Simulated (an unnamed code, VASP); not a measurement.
# Cross-check of LaNiO3 (perovskite prototype) between VASP and the unnamed code, part 2 of 2

Wanted: the spread between two codes on one cell, functional and k mesh. The cell is invented: As first built, before any earlier steps moved the atoms or strained the cell (in the runner's words): perovskite prototype, lattice typed by the model. It may not be a known or stable phase. The cell is taken from a series of runs on this material, whose earlier steps may have relaxed, scaled, displaced or heated it; both programs get it as it stands.

VASP 6.6.1 and the unnamed code.

So far: Set-up; VASP: relaxation of cell and atoms, PBEsol.

## Step 3: unnamed code: relaxation of cell and atoms, PBEsol

Level of this step: the unnamed code beside VASP: Kohn-Sham DFT, plane waves, PBEsol (unnamed code).

The unnamed code runs on its default PAW (the set named soft_2) files.

The same cell, functional, mesh and smearing now go to the unnamed code, which takes its cutoff from its data sets.

The input, input.yaml:

```yaml
crystal:
  lattice:
    - [3.84, 0.0, 0.0]
    - [0.0, 3.84, 0.0]
    - [0.0, 0.0, 3.84]
  atoms:
    - { symbol: La, position: [0.5, 0.5, 0.5] }
    - { symbol: Ni, position: [0.0, 0.0, 0.0], spin: 2.0 }
    - { symbol: O, position: [0.5, 0.0, 0.0] }
    - { symbol: O, position: [0.0, 0.5, 0.0] }
    - { symbol: O, position: [0.0, 0.0, 0.5] }
magnetization:
  spin_polarized: true
kpoints:
  mp_grid: { grid: [6, 6, 6] }
hamiltonian:
  xc: pbesol
scf:
  occupations: { method: fermi_dirac, width: 0.05 }
output: {}
relax:
  cell: {}
  max_steps: 40
```

Started as:

```console
$ dft run input.yaml --threads 4 --pin off --max-ram 14336MiB --backend cpu --events-out ev --progress --plain --runs-dir out
```

Numbers of over 12 decimals in the logs are rounded to 6 here.

What it wrote:

```text
Engine: dft, aarch64-unknown-linux-gnu
Pseudopotentials: kind: paw
Pseudopotential: La, paw, valence charge 11, recommended cutoff 420 eV (normal), La.paw
Pseudopotential: Ni, paw, valence charge 18, recommended cutoff 420 eV (normal), Ni.paw
Pseudopotential: O, paw, valence charge 6, recommended cutoff 420 eV (normal), O.paw
Functional definition: PBEsol
  exchange = pbesol_x
  correlation = pbesol_c
Crystal: 5 atoms, lattice volume = 56.623 Å³
Basis set: ecut = 420 eV, 1141 PW (Γ), exchange–correlation on 54×54×54 points (8 copies of the dense FFT grid, shifted against one another)
Bands: 30, of which v1, the nominal top of the filled ones, is band 24 counted from 1 (23 counted from 0)
Symmetry: 48 space group operations
Space group: Pm-3m (ITA 221), of the structure as read, at distance tolerance 3.8e-5 Å
Magnetic group: BNS 221.92 (UNI 1594), of the structure as read, at distance tolerance 3.8e-5 Å
k-points: 20 of 216
Non-local potential: La, projectors of the file, l = 0: 3, l = 1: 2, l = 2: 2, l = 3: 3
Non-local potential: Ni, projectors of the file, l = 0: 3, l = 1: 2, l = 2: 3, l = 3: 1
Non-local potential: O, projectors of the file, l = 0: 2, l = 1: 2, l = 2: 1
PAW form: soft (Blöchl's): semilocal exchange-correlation on the pseudo side does not see the compensation charge
PAW frozen core: La, regenerated for the run's functional, and the local potential with it (the file was generated under x = pbe(κ = 0.804, μ = 0.219515), c = pbe(β = 0.066725))
PAW frozen core: Ni, regenerated for the run's functional, and the local potential with it (the file was generated under x = pbe(κ = 0.804, μ = 0.219515), c = pbe(β = 0.066725))
PAW frozen core: O, regenerated for the run's functional, and the local potential with it (the file was generated under x = pbe(κ = 0.804, μ = 0.219515), c = pbe(β = 0.066725))
PAW one-centre angular grid: La, 590 points (default); XC on 64 Gauss nodes
PAW one-centre angular grid: Ni, 590 points (default); XC on 64 Gauss nodes
PAW one-centre angular grid: O, 110 points (default); XC on 64 Gauss nodes
Initial density: superposition of atomic densities (chi_scale 0.1, normalization cell, long waves kept (reshape's long-wave potential 0.00 eV rms))
Starting moments: Σ|m| = 2 μB on 1 of 5 sites
Initial wavefunctions: pseudopotential atomic-orbital guess
Functional: x = pbesol(κ = 0.804, μ = 0.123457), c = pbesol(β = 0.046)
SCF iter   1: F=—  HF=-13650.975565 eV  |F-HF|=—  |Δ(HF+E_count)|=         —  Δρ=6.82e-2 (↑3.87e-2 ↓6.82e-2)  dr2=3.25e0  dr2_m=5.08e-1  M=1.501 μB ∫|m|=1.548 μB  β_m=0.30  ethr=3.10e-3  ⟨swp⟩=4.2  Hψ=4171  notcnv=0
Mixer restart at iter 1: flushing history
preconditioner: auto → Kerker (q_TF=auto, 2.645 Å⁻¹)  [metal: Δε(μ)=0.011 eV  Ē_g=9.177 eV  σ=0.050 eV  W_gap=0.06  n_scr=18 (ndim 8)  ℏωp=30.0 eV  f_vac=0.000  D(μ)=4.09/eV (n_scr^D=32)]
spin=Collinear: Kerker preconditioning applied to the charge; magnetization (m = ρ↑ − ρ↓) channel mixes plain (no charge-response kernel on spin).
SCF iter   2: F=—  HF=-13651.210016 eV  |F-HF|=—  |Δ(HF+E_count)|=   2.34e-1  Δρ=4.35e-2 (↑2.92e-2 ↓4.35e-2)  dr2=6.45e-1  dr2_m=3.74e-1  M=1.386 μB ∫|m|=1.412 μB  β_m=0.49  ethr=3.10e-3  ⟨swp⟩=2.6  Hψ=2231  notcnv=0
SCF iter   3: F=—  HF=-13651.711383 eV  |F-HF|=—  |Δ(HF+E_count)|=   5.01e-1  Δρ=3.88e-2 (↑1.73e-2 ↓3.88e-2)  dr2=3.77e-1  dr2_m=3.23e-1  M=1.089 μB ∫|m|=1.119 μB  β_m=0.67  ethr=1.37e-3  ⟨swp⟩=2.2  Hψ=1707  notcnv=0  defer=2
SCF iter   4: F=—  HF=-13652.097312 eV  |F-HF|=—  |Δ(HF+E_count)|=   3.86e-1  Δρ=2.29e-2 (↑2.29e-2 ↓1.19e-2)  dr2=4.91e-2  dr2_m=1.47e-1  M=0.824 μB ∫|m|=0.855 μB  β_m=0.83  ethr=8.03e-4  ⟨swp⟩=2.8  Hψ=2645  notcnv=0  defer=24
SCF iter   5: F=—  HF=-13652.448411 eV  |F-HF|=—  |Δ(HF+E_count)|=         —  Δρ=5.80e-2 (↑4.27e-2 ↓5.80e-2)  dr2=1.02e-1  dr2_m=1.31e0  M=0.072 μB ∫|m|=0.131 μB  β_m=1.00  ethr=1.04e-4  ⟨swp⟩=2.9  Hψ=2630  notcnv=0  defer=47
Mixer restart at iter 5: flushing history
SCF iter   6: F=—  HF=-13652.346861 eV  |F-HF|=—  |Δ(HF+E_count)|=   1.02e-1  Δρ=2.02e-2 (↑2.02e-2 ↓1.23e-2)  dr2=3.04e-1  dr2_m=8.91e-3  M=0.045 μB ∫|m|=0.059 μB  β_m=0.83  ethr=1.06e-4  ⟨swp⟩=3.4  Hψ=2588  notcnv=0  defer=52
SCF iter   7: F=—  HF=-13652.542747 eV  |F-HF|=—  |Δ(HF+E_count)|=   1.96e-1  Δρ=3.48e-2 (↑2.95e-2 ↓3.48e-2)  dr2=1.41e0  dr2_m=4.22e-3  M=0.017 μB ∫|m|=0.024 μB  β_m=0.49  ethr=1.06e-4  ⟨swp⟩=3.9  Hψ=3307  notcnv=0  defer=45  recentre
SCF iter   8: F=—  HF=-13652.246397 eV  |F-HF|=—  |Δ(HF+E_count)|=   2.96e-1  Δρ=4.86e-3 (↑4.86e-3 ↓1.47e-3)  dr2=4.77e-3  dr2_m=4.05e-3  M=0.027 μB ∫|m|=0.035 μB  β_m=0.78  ethr=1.06e-4  ⟨swp⟩=3.3  Hψ=2898  notcnv=0  defer=48
[...]
basis re-selected at this cell: Δ(F+E_penalty+E_count) = +9.422e-3 eV, ΔP = -0.298 GPa vs the last step (what re-selecting the basis moved, of the pressure what is left beyond the Pulay correction that the steps carried, after the strain that the cell walked since its last selection, with what the two solves' SCF thresholds leave and, on support functions, any second-order correction that the steps lacked; it is no m [...]
Crystal: 5 atoms, lattice volume = 54.050 Å³
[...]
SCF 6 converged in 7 iterations: F = -13652.316378 eV  dr2 = 1.33e-7
relax step   6: F+E_penalty+E_count = -13652.31637799 eV  Δ(F+E_penalty+E_count) = -4.297e-4 eV  max|allowed force component| = 8.168e-31 eV/Å  Δτ_max = 0.0000 Å  P = +0.002 GPa  Ω = 54.050 Å³  energy of the carried Pulay correction = +3.589e-4 eV  (7 SCF iters, dr2 threshold 2.23e-7 eV, accepted)
iter 1 solved again at ethr=3.09e-8 eV; its pass at ethr=3.10e-3 eV (dr2=1.45e-5 eV) is discarded
SCF iter   1: F=—  HF=-13652.316171 eV  |F-HF|=—  |Δ(HF+E_count)|=         —  Δρ=6.26e-6 (↑5.17e-6 ↓6.26e-6)  dr2=3.07e-8  dr2_m=4.83e-10  M=0.000 μB ∫|m|=0.000 μB  β_m=0.65  ethr=3.09e-8  ⟨swp⟩=4.1  Hψ=8389  notcnv=0
preconditioner: auto → Resta (q_TF=auto, 2.665 Å⁻¹)  ε∞=8.1  [insulator: Δε(μ)=0.355 eV  Ē_g=11.826 eV  σ=0.050 eV  W_gap=0.58  n_scr=18 (ndim 8)  ℏωp=31.5 eV  f_vac=0.000  D(μ)=1.35/eV (n_scr^D=6)  ε∞_Penn≈8.1]
spin=Collinear: Resta preconditioning applied to the charge; magnetization (m = ρ↑ − ρ↓) channel mixes plain (no charge-response kernel on spin).
SCF iter   2: F=—  HF=-13652.316173 eV  |F-HF|=—  |Δ(HF+E_count)|=   1.89e-6  Δρ=2.88e-6 (↑2.88e-6 ↓2.33e-6)  dr2=7.41e-9  dr2_m=2.19e-10  M=0.000 μB ∫|m|=0.000 μB  β_m=0.43  ethr=6.54e-11  ⟨swp⟩=2.5  Hψ=2187  notcnv=0
SCF iter   3: F=—  HF=-13652.316173 eV  |F-HF|=—  |Δ(HF+E_count)|=   2.68e-9  Δρ=1.91e-6 (↑1.28e-6 ↓1.91e-6)  dr2=3.67e-9  dr2_m=1.44e-10  M=0.000 μB ∫|m|=0.000 μB  β_m=0.58  ethr=1.58e-11  ⟨swp⟩=2.0  Hψ=2132  notcnv=0
SCF iter   4: F=—  HF=-13652.316173 eV  |F-HF|=—  |Δ(HF+E_count)|=  2.93e-10  Δρ=9.84e-7 (↑9.84e-7 ↓6.58e-7)  dr2=4.91e-10  dr2_m=5.04e-11  M=0.000 μB ∫|m|=0.000 μB  β_m=0.50  ethr=7.82e-12  ⟨swp⟩=2.0  Hψ=1702  notcnv=0
SCF iter   5: F=—  HF=-13652.316173 eV  |F-HF|=—  |Δ(HF+E_count)|=  3.04e-10  Δρ=4.51e-7 (↑4.51e-7 ↓2.08e-7)  dr2=9.57e-11  dr2_m=1.65e-11  M=0.000 μB ∫|m|=0.000 μB  β_m=0.75  ethr=1.04e-12  ⟨swp⟩=2.1  Hψ=2086  notcnv=0
SCF iter   6: F=—  HF=-13652.316173 eV  |F-HF|=—  |Δ(HF+E_count)|=  2.73e-11  Δρ=2.07e-7 (↑2.07e-7 ↓8.49e-8)  dr2=2.58e-11  dr2_m=2.71e-12  M=0.000 μB ∫|m|=0.000 μB  β_m=0.88  ethr=1.00e-12  ⟨swp⟩=1.6  Hψ=1298  notcnv=0
SCF iter   7: F=-13652.316173 eV  HF=-13652.316173 eV  |F-HF|=2.36e-11  |Δ(HF+E_count)|=  1.27e-11  Δρ=1.42e-7 (↑1.42e-7 ↓1.20e-7)  dr2=2.77e-11  dr2_m=7.53e-14  M=0.000 μB ∫|m|=0.000 μB  ethr=1.00e-12  ⟨swp⟩=3.5  Hψ=4071  notcnv=0
the starting moments were not kept: the SCF closed with an absolute magnetisation of 4.9e-7 μB, where they sum to 2 μB in size (1 site). That is at most 0.1 of that sum. Measured as dr2_m measures the in/out step, that magnetisation stands 4.4e-13 eV from none, at or under the dr2_threshold of 5.0e-11 eV: it is no larger than a step whose dr2_m would equal this threshold.
SCF 7 converged in 7 iterations: F = -13652.316173 eV  dr2 = 2.77e-11
relax step   7: F+E_penalty+E_count = -13652.31617279 eV  Δ(F+E_penalty+E_count) = +2.052e-4 eV  max|allowed force component| = 1.647e-30 eV/Å  Δτ_max = 0.0000 Å  P = -0.006 GPa  Ω = 54.050 Å³  stress off target by 5.58e-3 GPa  SCF on the basis re-selected at this cell (its energy is not comparable with the rows above)  (7 SCF iters)
basis re-selected at this cell: Δ(F+E_penalty+E_count) = +2.052e-4 eV, ΔP = -0.008 GPa vs the last step (what re-selecting the basis moved, of the pressure what is left beyond the Pulay correction that the steps carried, after the strain that the cell walked since its last selection, with what the two solves' SCF thresholds leave and, on support functions, any second-order correction that the steps lacked; it is no m [...]
SCF converged after 7 iterations
Magnetization: 0.0000 μB (23.5000 up, 23.5000 down)
Absolute magnetization: 0.0000 μB (∫|ρ↑−ρ↓|, with the PAW one-centre terms)
Spin contamination: 0.0000 ħ² per cell (⟨S²⟩ above its minimum at these occupations)
Per-site moments (μB) at R_I (Å): [(-6.720228391971247e-9, 1.102828), (3.665523289390256e-7, 0.779817), (2.712424073579751e-8, 0.779817), (2.712424099948215e-8, 0.779817), (2.7124240523000003e-8, 0.779817)]
Free energy (F): -13652.316173 eV
Harris-Foulkes:  -13652.316173 eV  (|F-HF|=2.36e-11)
Internal energy: -13652.305182 eV  (E = F + TS)
E sigma→0 (E₀):  -13652.310678 eV
Entropy (-TS):   -0.010990 eV (-2.198 meV/atom)
Fermi energy:    14.144600 eV
--- Per-component energies (eV) ---
  E_band       = -273.917789
  E_kinetic    = 996.675685
  E_local      = -5714.307722  (includes V_loc(G=0)·N_el)
  E_nonlocal   = 877.943246
  E_hartree    = 2396.069562
  E_xc         = -442.930880
  E_vxc        = -539.237659  (∫ρ·V_xc dr)
  E_paw        = -7376.455444  (= ΣΔE_a)
  E_vpaw       = -687.138269  (= ΣTr[D̂ρ^β])
  E_aug_tail   = 0.007394  (compensation charges beyond the density's cutoff)
  E_ewald      = -4389.779685
  E_core_change = 0.472662  (= ΣΔE_core)
  E_smearing   = -0.010990  (= −TS)
  E_closure    = 0.000000  (closes the sum)
  Σ components = -13652.316173   (vs F -13652.316173, Δ=0.00e0)
--- Forces (eV/Å), atoms counted from 1 ---
  atom   1  La    -0.00000000     0.00000000    -0.00000000
  atom   2  Ni     0.00000000     0.00000000    -0.00000000
  atom   3  O      0.00000000    -0.00000000    -0.00000000
  atom   4  O     -0.00000000     0.00000000     0.00000000
  atom   5  O     -0.00000000     0.00000000    -0.00000000
  max |Σ_I F_I| component: 2.28e-30 eV/Å
--- Stress (GPa, compression-positive) ---
       -0.005579      -0.000000       0.000000
       -0.000000      -0.005579      -0.000000
        0.000000      -0.000000      -0.005579
  P = ⅓ Tr σ = -0.0056 GPa (-0.056 kbar)
--- Relaxed structure (5 steps of the walk, 5 accepted, 2 SCFs on fresh bases) ---
  F+E_penalty+E_count = -13652.31617279 eV   max|allowed force component| = 1.647e-30 eV/Å   (the final SCF, on the basis selected at the relaxed cell)
  cell:  # Å, volume = 54.0501 Å³
    - [3.780932, 0, 0]
    - [0, 3.780932, 0.0]
    - [0, 0.0, 3.780932]
  atoms:
    - { symbol: La, position: [0.5, 0.5, 0.5] }
    - { symbol: Ni, position: [0, 0, 0] }
    - { symbol: O, position: [0.5, 0, 0] }
    - { symbol: O, position: [0, 0.5, 0] }
    - { symbol: O, position: [0, 0, 0.5] }
```

Elapsed: 11 s, on 4 threads of Arm Neoverse V1, shared host; peak memory 0.41 GiB.

The column dr2 measures how far the density is from self-consistency, as an energy; F and HF (Harris–Foulkes) agree once it is small.

## Step 4: Differences

Known differences besides the potentials themselves: the data sets hold 47 valence electrons in the unnamed code (on its default PAW (the set named soft_2) files) and 39 in VASP; the cutoff is 420 eV in the unnamed code and 600 eV in VASP; the unnamed code makes its cores anew for this functional, VASP keeps those of its PBE data sets; the unnamed code adds a Pulay correction to the stress that steers its cell, VASP none. Total energies have different zeros and are not compared.

Both answers:

```csv
quantity,unnamed code,VASP,difference
volume (Å³),54.05,54.04,+0.02 %
"edge a after relaxation, in the typed setting (Å)",3.781,3.781,+0.01 %
```

## Step 5: Results

| Property | Result |
| --- | --- |
| difference in volume (relaxation of cell and atoms, PBEsol) | 0.019 % |

In words: The difference in volume is 0.019 % (relaxation of cell and atoms, PBEsol), within the 1.2 % picked in this series as the mark of a large difference, as far as the stopping tolerances let one tell. The data sets hold unlike numbers of valence electrons (47 in the unnamed code and 39 in VASP), so part of the differences may come from the potentials. How closely two codes agree says nothing of how well the functional describes the real material.

[Lines on the potential files, build, host, timing and source positions are cut from VASP's logs without a mark.]

[Logs are printed without paths, hosts, clocks, repeated set-up lines and the standing remarks that a program may print on its own settings, such as how far it seeks lower states.]

[Hosts, paths, dates, database ids (printed as entryN), source tags and the programs' standing remarks are cut or masked in the printed files.]

[VASP runs that did not converge can be left out without a line of their own.]
